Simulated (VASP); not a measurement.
# SmCo2 (Fm-3m) in VASP: a series of runs, part 2 of 2

VASP 6.6.1. Earlier steps stand in the parts before.

## (3) Single point, PBE, collinear spin, ferrimagnetic start

Input file INCAR:

```
SYSTEM = SmCo2
PREC = Accurate
ENCUT = 600
EDIFF = 1E-6
ISMEAR = 1
SIGMA = 0.0375
LREAL = .FALSE.
LASPH = .TRUE.
NELM = 200
ALGO = Normal
ISIF = 2
LWAVE = .FALSE.
LCHARG = .FALSE.
ISPIN = 2
MAGMOM = 5.5 -1.3 -1.3
LORBIT = 11
LMAXMIX = 6
GGA = PE
NBANDS = 28
GGA_COMPAT = .FALSE.
```

Input file KPOINTS:

```
Automatic mesh
0
G
  5 5 5
  0 0 0
```

Input file POSCAR:

```
SmCo2
1.0
    0.0000000000      3.1493832000      3.1493832000
    3.1493832000      0.0000000000      3.1493832000
    3.1493832000      3.1493832000      0.0000000000
Sm Co
1 2
Direct
    0.0000000000      0.0000000000      0.0000000000
    0.2500000000      0.2500000000      0.2500000000
    0.7500000000      0.7500000000      0.7500000000
```

Potentials or basis: VASP PAW PBE potentials, release 64 (Sm, Co).

Run with:

```bash
cat potpaw_PBE.64/Sm/POTCAR potpaw_PBE.64/Co/POTCAR > POTCAR
mpirun -np 1 vasp_std > vasp.out
```

OUTCAR:

```text
SYSTEM = SmCo2
   PREC = Accurate
   ENCUT = 600
   EDIFF = 1E-6
   ISMEAR = 1
   LREAL = .FALSE.
   LASPH = .TRUE.
   NELM = 200
   ISIF = 2
   ISPIN = 2
   LORBIT = 11
   GGA = PE

 ion  position               nearest neighbor table
   1  0.000  0.000  0.000-   3 2.73   3 2.73   3 2.73   2 2.73   3 2.73   2 2.73   2 2.73   2 2.73

   2  0.250  0.250  0.250-   1 2.73   1 2.73   1 2.73   1 2.73
   3  0.750  0.750  0.750-   1 2.73   1 2.73   1 2.73   1 2.73

  LATTYP: Found a face centered cubic cell.
[... 827 lines left out ...]
  energy-cutoff  :      600.00
  volume of cell :       62.48
      direct lattice vectors                 reciprocal lattice vectors
     0.000000000  3.149383200  3.149383200    -0.158761246  0.158761246  0.158761246
     3.149383200  0.000000000  3.149383200     0.158761246 -0.158761246  0.158761246
     3.149383200  3.149383200  0.000000000     0.158761246  0.158761246 -0.158761246

 POSITION                                       TOTAL-FORCE (eV/Angst)
 -----------------------------------------------------------------------------------
      0.00000      0.00000      0.00000         0.000000     -0.000000      0.000000
      1.57469      1.57469      1.57469         0.000000      0.000000      0.000000
      4.72407      4.72407      4.72407        -0.000000     -0.000000     -0.000000
 -----------------------------------------------------------------------------------
    total drift:                                0.000000      0.000000      0.000000

  FREE ENERGIE OF THE ION-ELECTRON SYSTEM (eV)
  ---------------------------------------------------
  free  energy   TOTEN  =       -20.5564891682 eV

  energy  without entropy=      -20.5543618846  energy(sigma->0) =      -20.55578007

 total charge

# of ion       s       p       d       f       tot
--------------------------------------------------
    1        2.084   5.601   0.717   5.363  13.764
    2        0.446   0.187   7.353   0.000   7.986
    3        0.446   0.187   7.353   0.000   7.986
--------------------------------------------------
tot          2.976   5.974  15.422   5.363  29.735

 magnetization (x)

# of ion       s       p       d       f       tot
--------------------------------------------------
    1        0.000  -0.071   0.278   5.260   5.467
    2        0.024   0.043  -1.351   0.000  -1.285
    3        0.024   0.043  -1.351   0.000  -1.285
--------------------------------------------------
tot          0.048   0.015  -2.425   5.260   2.898
```

OSZICAR:

```text
N       E                     dE             d eps       ncg     rms          rms(c)
DAV:   1     0.224081600437E+03    0.22408E+03   -0.14109E+04  1480   0.536E+03
[... 19 lines left out ...]
DAV:  21    -0.205567354313E+02    0.50904E-03   -0.16875E-04  2008   0.443E-01    0.180E+00
DAV:  22    -0.205565557031E+02    0.17973E-03   -0.70414E-05  1968   0.322E-01    0.959E-01
DAV:  23    -0.205564744596E+02    0.81243E-04   -0.11479E-04  1880   0.363E-01    0.497E-02
DAV:  24    -0.205564871635E+02   -0.12704E-04   -0.35243E-05  2108   0.838E-02    0.433E-02
DAV:  25    -0.205564922530E+02   -0.50895E-05   -0.44496E-06   732   0.439E-02    0.645E-02
DAV:  26    -0.205564888635E+02    0.33894E-05   -0.79551E-06  1168   0.867E-02    0.568E-02
DAV:  27    -0.205564891682E+02   -0.30470E-06   -0.17795E-06   960   0.235E-02
   1 F= -.20556489E+02 E0= -.20555780E+02  d E =-.212728E-02  mag=     3.4881
```

Run time: 1.9 min. Hardware: 1 thread of Intel Xeon 8481C, shared host; peak memory 0.27 GiB.

Results:

```
Free energy                                           : -20.5565 eV
Pressure                                              : -5.2 GPa
Net moment                                            : 3.49 μB per cell
Site moments                                          : Sm +5.47; Co -1.28 μB
Valence electrons inside the program's atomic spheres : Sm 13.76; Co 7.99
```

Caveat: the magnetic or orbital state may not be the lowest; the cell stands under tension; spin-orbit coupling is left out, which moves the levels of the heavy elements; semilocal functionals describe open f shells poorly, which spoils levels, moments and volumes. The state reached can hang on the start; a lower one may exist.

## (4) Single point, PBE, collinear spin, ferrimagnetic start

Input file INCAR:

```
PREC = Accurate
ENCUT = 600
EDIFF = 1E-6
ISMEAR = 1
SIGMA = 0.025
LREAL = False
LASPH = True
NELM = 200
ALGO = Normal
ISIF = 2
LWAVE = False
LCHARG = False
ISPIN = 2
MAGMOM = 5.5 -1.3 -1.3
LORBIT = 11
LMAXMIX = 6
GGA = PE
NBANDS = 28
GGA_COMPAT = False
```

Input file KPOINTS:

```
Automatic mesh
0
Gamma
  5 5 5
```

POSCAR is that of step 3.

Run with:

```bash
cat potpaw_PBE.64/Sm/POTCAR potpaw_PBE.64/Co/POTCAR > POTCAR
mpirun -np 1 vasp_std > vasp.out
```

Wall time 2.1 min (1 thread of Intel Xeon 8481C, shared host); peak memory 0.27 GiB.

The run converged. Its results:

| Property | Result |
| --- | --- |
| Free energy | -20.5558 eV |
| Pressure | -5.3 GPa |
| Net moment | 3.49 μB per cell |
| Site moments | Sm +5.47; Co -1.28 μB |
| Valence electrons inside the program's atomic spheres | Sm 13.76; Co 7.99 |

Levels at points of the mesh, in eV from the Fermi level:
Spin up:
| k point | band 15 | band 16 | band 17 | band 18 | band 19 | band 20 | band 21 | band 22 | band 23 | band 24 |
| --- | --- | --- | --- | --- | --- | --- | --- | --- | --- | --- |
| (0.00, 0.00, 0.00) | -0.45 | -0.45 | -0.45 | -0.30 | -0.30 | -0.30 | 0.43 | 0.43 | 1.02 | 1.02 |
Spin down:
```
           k point  band 13  band 14  band 15  band 16  band 17  band 18
(0.00, 0.00, 0.00)    -1.49    -1.12    -1.12     1.28     1.28     1.28
```

Caveat: the magnetic or orbital state may not be the lowest; the cell stands under tension; spin-orbit coupling is left out, which moves the levels of the heavy elements; semilocal functionals describe open f shells poorly, which spoils levels, moments and volumes.

## (5) Summary

| level | smearing | gap on the mesh (eV) | pressure (GPa) | moment (μB) |
| --- | --- | --- | --- | --- |
| PBE+D4 | methfessel-paxton 0.0375 eV | none | -7.5 | 3.49 |
| PBE | methfessel-paxton 0.0375 eV | none | -5.2 | 3.49 |
| PBE | methfessel-paxton 0.025 eV | none | -5.3 | 3.49 |

Alike in all rows: task single point; potentials or basis VASP PAW PBE potentials, release 64 (Sm, Co); spin collinear, ferrimagnetic start; cell as given; k mesh 5 × 5 × 5; cutoff (eV) 600.

The pressure there spans -7.5 GPa (PBE+D4) to -5.2 GPa (PBE); a positive pressure means that this level wants a larger cell, a negative one a smaller.

Caveats: the magnetic or orbital state may not be the lowest; the cell stands under tension; spin-orbit coupling is left out, which moves the levels of the heavy elements; semilocal functionals describe open f shells poorly, which spoils levels, moments and volumes.

Absolute energies hang on the potentials; compare differences alone.
